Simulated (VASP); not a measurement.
A convergence study with VASP on CsPbBr$_{3}$ (cubic perovskite): a few settings are varied, all else stays as given below, so the limit is that of these other settings. The cell's lengths are 1 % over those of the tabulated start and one atom is moved, so it is off equilibrium.

```yaml
crystal:
  lattice:
    - [5.92870, 0.00000, 0.00000]
    - [0.00000, 5.92870, 0.00000]
    - [0.00000, 0.00000, 5.92870]
  atoms:
    - { symbol: Cs, position: [0.00000, 0.00000, 0.00000] }
    - { symbol: Pb, position: [0.50000, 0.50000, 0.50000] }
    - { symbol: Br, position: [0.50000, 0.00000, 0.50000] }
    - { symbol: Br, position: [0.00000, 0.50000, 0.50000] }
    - { symbol: Br, position: [0.51022, 0.50000, 0.00000] }
```

Calculation: PBE GGA, VASP's PBE PAW potentials (set 64) (plane waves; VASP). The last row used: 900 eV cut-off, 3×3×3 Γ-centred mesh, Gaussian smearing of 0.050 eV, potentials Cs_sv Pb Br.

Unless said otherwise, spin-orbit coupling is left out, though it shifts the bands of the heavy elements here. Gaps are read on the run's mesh. The 3×3×3 Γ-centred mesh leaves out the zone corner R, where both band edges of cubic CsPbBr$_{3}$ lie, so the gaps below are far above the true PBE gap and show only how the value on this mesh depends on cut-off and potential. Energies of different potentials or hybrids have different zeros.

| setting | E (eV/atom) | pressure (GPa) | largest force (eV/Å) | gap on the mesh (eV) | plane waves |
|---|---|---|---|---|---|
| ENCUT = 300, POTCAR Cs_sv Pb_d Br | -3.1980 | 0.35 | 0.022 | 3.938 | 2517 |
| ENCUT = 400, POTCAR Cs_sv Pb_d Br | -3.1982 | 0.44 | 0.022 | 3.938 | 3812 |
| ENCUT = 520, POTCAR Cs_sv Pb_d Br | -3.1984 | 0.47 | 0.022 | 3.939 | 5644 |
| ENCUT = 700, POTCAR Cs_sv Pb_d Br | -3.1984 | 0.48 | 0.022 | 3.938 | 8780 |
| ENCUT = 900, POTCAR Cs_sv Pb_d Br | -3.1983 | 0.48 | 0.022 | 3.939 | 12893 |
| ENCUT = 300, POTCAR Cs_sv Pb Br | -3.2080 | 0.34 | 0.023 | 3.935 | 2517 |
| ENCUT = 400, POTCAR Cs_sv Pb Br | -3.2078 | 0.33 | 0.023 | 3.936 | 3812 |
| ENCUT = 520, POTCAR Cs_sv Pb Br | -3.2080 | 0.36 | 0.023 | 3.936 | 5644 |
| ENCUT = 700, POTCAR Cs_sv Pb Br | -3.2079 | 0.36 | 0.023 | 3.936 | 8780 |
| ENCUT = 900, POTCAR Cs_sv Pb Br | -3.2079 | 0.36 | 0.023 | 3.936 | 12893 |

Left out are rungs that failed or repeat a setting and relaxations that didn't move; long series are thinned to 24 rows.

The compound is CsPbBr3 in the cubic perovskite structure, the ideal cubic form; the compound distorts at low or room temperature. The cell was not relaxed at this level, it is distorted from the ideal structure.
